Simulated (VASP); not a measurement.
# CeBRh3 (P4mm) in VASP: notebook, part 2 of 2

VASP 6.6.1. The steps go on from the part before.

## Step 3: Single point, r2SCAN

POSCAR

```
CeBRh3
1.0
    3.9588340000      0.0000000000      0.0000000000
    0.0000000000      3.9588340000      0.0000000000
    0.0000000000      0.0000000000      5.0178040000
Rh B Ce
3 1 1
Direct
    0.5000000000      0.5000000000      0.1201000000
    0.0000000000      0.5000000000      0.5209000000
    0.5000000000      0.0000000000      0.5209000000
    0.5000000000      0.5000000000      0.6800000000
    0.0000000000      0.0000000000      0.0000000000
```

INCAR.step1

```
  PREC = Accurate
  ENCUT = 520
  ISMEAR = -1
  SIGMA = 0.1
  LREAL = F
  LASPH = T
  NELM = 60
  NBANDS = 38
  ISYM = 0
  GGA = PE
  ALGO = Normal
  EDIFF = 1E-4
  LWAVE = T
  LCHARG = F
```

INCAR.step2

```
  PREC = Accurate
  ENCUT = 520
  EDIFF = 1E-6
  ISMEAR = -1
  SIGMA = 0.1
  LREAL = F
  LASPH = T
  NELM = 60
  ALGO = Normal
  ISIF = 2
  LWAVE = F
  LCHARG = F
  METAGGA = R2SCAN
  LMIXTAU = T
  NBANDS = 38
  ISYM = 0
  ISTART = 1
```

KPOINTS

```
regular mesh
0
Gamma
  5 5 4
```

Potentials or basis: VASP PAW PBE potentials, release 64 (Rh_pv, B, Ce).

On the command line:

```console
$ cat potpaw_PBE.64/Rh_pv/POTCAR potpaw_PBE.64/B/POTCAR potpaw_PBE.64/Ce/POTCAR > POTCAR
$ cp INCAR.step1 INCAR
$ mpirun -np 1 vasp_std > vasp.out
$ cp INCAR.step2 INCAR
$ mpirun -np 1 vasp_std > vasp.out
```

OUTCAR:

```text
PREC = Accurate
   ENCUT = 520
   EDIFF = 1E-6
   ISMEAR = -1
   LREAL = F
   LASPH = T
   NELM = 60
   ISIF = 2
   METAGGA = R2SCAN
   ISYM = 0
   ISTART = 1

 ion  position               nearest neighbor table
   1  0.500  0.500  0.120-   4 2.21   3 2.82   2 2.82   3 2.82   2 2.82   5 2.86   5 2.86   5 2.86
                             5 2.86
   2  0.000  0.500  0.521-   4 2.13   4 2.13   3 2.80   3 2.80   3 2.80   3 2.80   1 2.82   1 2.82
                             5 3.11   5 3.11
   3  0.500  0.000  0.521-   4 2.13   4 2.13   2 2.80   2 2.80   2 2.80   2 2.80   1 2.82   1 2.82
                             5 3.11   5 3.11
   4  0.500  0.500  0.680-   2 2.13   3 2.13   3 2.13   2 2.13   1 2.21
   5  0.000  0.000  0.000-   1 2.86   1 2.86   1 2.86   1 2.86   2 3.11   3 3.11   3 3.11   2 3.11

IMPORTANT INFORMATION: All symmetrisations will be switched off!
NOSYMM: (Re-)initialisation of all symmetry stuff for point group C_1.

----------------------------------------------------------------------------------------

                                     Primitive cell

  volume of cell :      78.6409

  direct lattice vectors                    reciprocal lattice vectors
     3.958834000  0.000000000  0.000000000     0.252599629  0.000000000  0.000000000
     0.000000000  3.958834000  0.000000000     0.000000000  0.252599629  0.000000000
     0.000000000  0.000000000  5.017804000     0.000000000  0.000000000  0.199290367

  length of vectors
     3.958834000  3.958834000  5.017804000     0.252599629  0.252599629  0.199290367

  position of ions in fractional coordinates (direct lattice)
     0.500000000  0.500000000  0.120100000
     0.000000000  0.500000000  0.520900000
     0.500000000  0.000000000  0.520900000
     0.500000000  0.500000000  0.680000000
     0.000000000  0.000000000  0.000000000

  ion indices of the primitive-cell ions
   primitive index   ion index
                 1           1
                 2           2
                 3           3
                 4           4
                 5           5

----------------------------------------------------------------------------------------

 KPOINTS: regular mesh

Automatic generation of k-mesh.
 Grid dimensions read from file:
 generate k-points for:    5    5    4

 Generating k-lattice:

  Cartesian coordinates                     Fractional coordinates (reciprocal lattice)
     0.050519926  0.000000000  0.000000000     0.200000000  0.000000000  0.000000000
     0.000000000  0.050519926  0.000000000     0.000000000  0.200000000  0.000000000
     0.000000000  0.000000000  0.049822592     0.000000000  0.000000000  0.250000000

  Length of vectors
     0.050519926  0.050519926  0.049822592

  Shift w.r.t. Gamma in fractional coordinates (k-lattice)
     0.000000000  0.000000000  0.000000000

 Subroutine IBZKPT returns following result:
 ===========================================

 Found     51 irreducible k-points:

 Following reciprocal coordinates:
            Coordinates               Weight
  0.000000  0.000000  0.000000      1.000000
  0.200000  0.000000  0.000000      2.000000
  0.000000  0.200000  0.000000      2.000000
  0.400000  0.000000  0.000000      2.000000
  0.000000  0.400000  0.000000      2.000000
  0.200000  0.200000  0.000000      2.000000
[... 16 lines left out ...]
  0.200000  0.200000  0.250000      2.000000
 -0.200000  0.200000  0.250000      2.000000
 [... further k-points ...]
   k-points           NKPTS =     51   k-points in BZ     NKDIM =     51   number of bands    NBANDS=     38
   number of dos      NEDOS =    301   number of ions     NIONS =      5
   total plane-waves  NPLWV =  36000
   dimension x,y,z NGX =    30 NGY =   30 NGZ =   40
   dimension x,y,z NGXF=    60 NGYF=   60 NGZF=   80
   ions per type =               3   1   1
   NGX,Y,Z   is equivalent  to a cutoff of  12.60, 12.60, 13.25 a.u.
   NGXF,Y,Z  is equivalent  to a cutoff of  25.20, 25.20, 26.50 a.u.
 SYSTEM =  unknown system
   PREC   = accura    normal or accurate (medium, high low for compatibility)
   ISTART =      1    job   : 0-new  1-cont  2-samecut
   ICHARG =      0    charge: 1-file 2-atom 10-const
   ISPIN  =      1    spin polarized calculation?
   LNONCOLLINEAR =      F non collinear calculations
   LSORBIT =      F    spin-orbit coupling
   LASPH  =      T    aspherical Exc in radial PAW
   ENCUT  =  520.0 eV  38.22 Ry    6.18 a.u.   7.36  7.36  9.33*2*pi/ulx,y,z
   NELM   =     60;   NELMIN=  2; NELMDL=  0     # of ELM steps
   EDIFF  = 0.1E-05   stopping-criterion for ELM
   LREAL  =      F    real-space projection
   EDIFFG = 0.1E-04   stopping-criterion for IOM
   NSW    =      0    number of steps for IOM
   IBRION =     -1    ionic relax: 0-MD 1-quasi-New 2-CG
   NFREE  =      0    steps in history (QN), initial steepest desc. (CG)
   ISIF   =      2    stress and relaxation
   ISYM   =      0    0-nonsym 1-usesym 2-fastsym
   POTIM  = 0.5000    time-step for ionic-motion
   TEBEG  =    0.0;   TEEND  =   0.0 temperature during run
   PSTRESS=    0.0 pullay stress
   NELECT =      60.0000    total number of electrons
   NUPDOWN=      -1.0000    fix difference up-down
   EMIN   =  10.00;   EMAX   =-10.00  energy-range for DOS
   EFERMI =   0.00;   METHOD = LEGACY
   ISMEAR =    -1;   SIGMA  =   0.10  broadening in eV -4-tet -1-fermi 0-gaus
   EFERMI_NEDOS =   21; number of points for ismear=-14 and -15
   IALGO  =     38    algorithm
   IMIX   =      4    mixing-type and parameters
     AMIX     =   0.40;   BMIX     =  1.00
     AMIX_MAG =   1.60;   BMIX_MAG =  1.00
  volume/ion in A,a.u.               =      15.73       106.14
  Fermi-wavevector in a.u.,A,eV,Ry     =   1.495923  2.826884 30.446910  2.237785
  Thomas-Fermi vector in A             =   2.608005
   LORBIT       =      0    0 simple, 1 ext, 2 COOP (PROOUT), +10 PAW based schemes
   METAGGA = R2SCAN    functional components
   LHFCALC =     F    Hartree Fock is set to
   AEXX    =    0.0000 exact exchange contribution
   IVDW    =     0    specifies the selected vdW correction
   LEPSILON=     F    determine dielectric tensor
   LRPA    =     F    only Hartree local field effects (RPA)
 non-spin polarized calculation
  energy-cutoff  :      520.00
  volume of cell :       78.64
 maximum number of plane-waves:      2154
 NGX is ok and might be reduce to    30
   NGX = 15   NGY = 15   NGZ = 19

 number of electron      59.9999975 magnetization

 Free energy of the ion-electron system (eV)
  ---------------------------------------------------
  ext. energy  EPLUGINS =         0.00000000
  ---------------------------------------------------
  free energy    TOTEN  =      -113.95445343 eV

  energy without entropy =     -113.80659007  energy(sigma->0) =     -113.88052175

 E-fermi :   9.3990     XC(G=0): -13.4600

 val. band max:        9.3946367952   @ k =   0.4000   0.2000   0.2500
 cond. band min:       9.4086313568   @ k =   0.4000   0.0000   0.5000
 fundamental gap:      0.0139945616
 Fermi energy:         9.3989670367

 k-point     1 :       0.0000    0.0000    0.0000
  band No.  band energies     occupation
      1     -38.2170      2.00000
      2     -38.2170      2.00000
      3     -38.0510      2.00000
      4     -37.9654      2.00000
      5     -37.9654      2.00000
      6     -37.8461      2.00000
[... 30 lines left out ...]
     37      10.5707      0.00002
     38      10.9706      0.00000

 k-point     2 :       0.2000    0.0000    0.0000
  band No.  band energies     occupation
      1     -38.2066      2.00000
      2     -38.2031      2.00000
      3     -38.0432      2.00000
      4     -37.9751      2.00000
      5     -37.9644      2.00000
      6     -37.8465      2.00000
[... 30 lines left out ...]
     37      10.5250      0.00003
     38      10.6774      0.00001

 k-point     3 :       0.0000    0.2000    0.0000
  band No.  band energies     occupation
      1     -38.2066      2.00000
      2     -38.2031      2.00000
      3     -38.0432      2.00000
      4     -37.9751      2.00000
      5     -37.9644      2.00000
      6     -37.8465      2.00000
[... 30 lines left out ...]
     37      10.5250      0.00003
[... 781 lines left out ...]
 k-point    23 :       0.2000    0.2000    0.2500
  band No.  band energies     occupation
      1     -38.2564      2.00000
      2     -38.1358      2.00000
      3     -38.0328      2.00000
      4     -37.9811      2.00000
      5     -37.9686      2.00000
      6     -37.8762      2.00000
[... 30 lines left out ...]
     37      10.3051      0.00023
     38      10.6777      0.00001

 k-point    24 :      -0.2000    0.2000    0.2500
  band No.  band energies     occupation
      1     -38.2564      2.00000
      2     -38.1358      2.00000
      3     -38.0328      2.00000
      4     -37.9811      2.00000
      5     -37.9686      2.00000
      6     -37.8762      2.00000
[... 30 lines left out ...]
     37      10.3051      0.00023
     38      10.6777      0.00001

 [... further k-points ...]
[... 5 lines left out ...]
  --------------------------------------------------------------------------------------
  -------------------------------------------------------------------------------------
  Total       -1.9495277     -1.9494859     -5.7527496      0.0000018     -0.0000004     -0.0000009
  in kB      -39.7183975    -39.7175449   -117.2027428      0.0000376     -0.0000076     -0.0000182
  external PRESSURE =     -65.5462284 kB  Pullay stress =       0.0000000 kB

 VOLUME and BASIS-vectors are now :
 -----------------------------------------------------------------------------
  energy-cutoff  :      520.00
  volume of cell :       78.64
      direct lattice vectors                 reciprocal lattice vectors
     3.958834000  0.000000000  0.000000000     0.252599629  0.000000000  0.000000000
     0.000000000  3.958834000  0.000000000     0.000000000  0.252599629  0.000000000
     0.000000000  0.000000000  5.017804000     0.000000000  0.000000000  0.199290367

 POSITION                                       TOTAL-FORCE (eV/Angst)
 -----------------------------------------------------------------------------------
      1.97942      1.97942      0.60264         0.000001     -0.000001     -0.350139
      0.00000      1.97942      2.61377        -0.000000      0.000001     -0.241782
      1.97942      0.00000      2.61377         0.000001     -0.000000     -0.241808
      1.97942      1.97942      3.41211         0.000000      0.000000      0.691765
      0.00000      0.00000      0.00000        -0.000001      0.000000      0.141963
 -----------------------------------------------------------------------------------
    total drift:                                0.000000     -0.000001      0.000498

  FREE ENERGIE OF THE ION-ELECTRON SYSTEM (eV)
  ---------------------------------------------------
  free  energy   TOTEN  =      -113.9544534273 eV

  energy  without entropy=     -113.8065900669  energy(sigma->0) =     -113.88052175
```

Run time: 7.9 min. Hardware: 1 thread of Intel Xeon 6975P-C (Granite Rapids), shared host; peak memory 0.3 GiB.

Results:

* Free energy: -113.9545 eV
* Pressure: -6.6 GPa
* Largest force: 0.692 eV/Å
* Band gap on the k mesh: zero (bands 30 and 31 overlap by 0.82 eV)

Forces in eV/Å, atoms in the order of the input:
```
Rh   0.000  0.000 -0.350
Rh   0.000  0.000 -0.242
Rh   0.000  0.000 -0.242
B    0.000  0.000  0.692
Ce   0.000  0.000  0.142
```

Levels at points of the mesh, in eV from the Fermi level:
| k point | band 26 | band 27 | band 28 | band 29 | band 30 | band 31 | band 32 | band 33 | band 34 | band 35 |
| --- | --- | --- | --- | --- | --- | --- | --- | --- | --- | --- |
| (0.00, 0.00, 0.00) | -1.01 | -0.53 | -0.13 | -0.05 | 0.52 | 0.52 | 0.62 | 0.71 | 0.71 | 0.78 |
| (0.00, 0.00, 0.50) | -1.34 | -1.12 | -1.12 | -0.22 | 0.65 | 0.65 | 0.85 | 0.87 | 0.87 | 0.89 |

Caveat: the cell stands under tension; the PAW data sets were made with another functional, which shifts forces and pressure a little; spin-orbit coupling is left out, which moves the levels of the heavy elements; semilocal functionals describe open f shells poorly, which spoils levels, moments and volumes. Spin polarisation is off, so any magnetic state and its effect on volume and gap are missing.
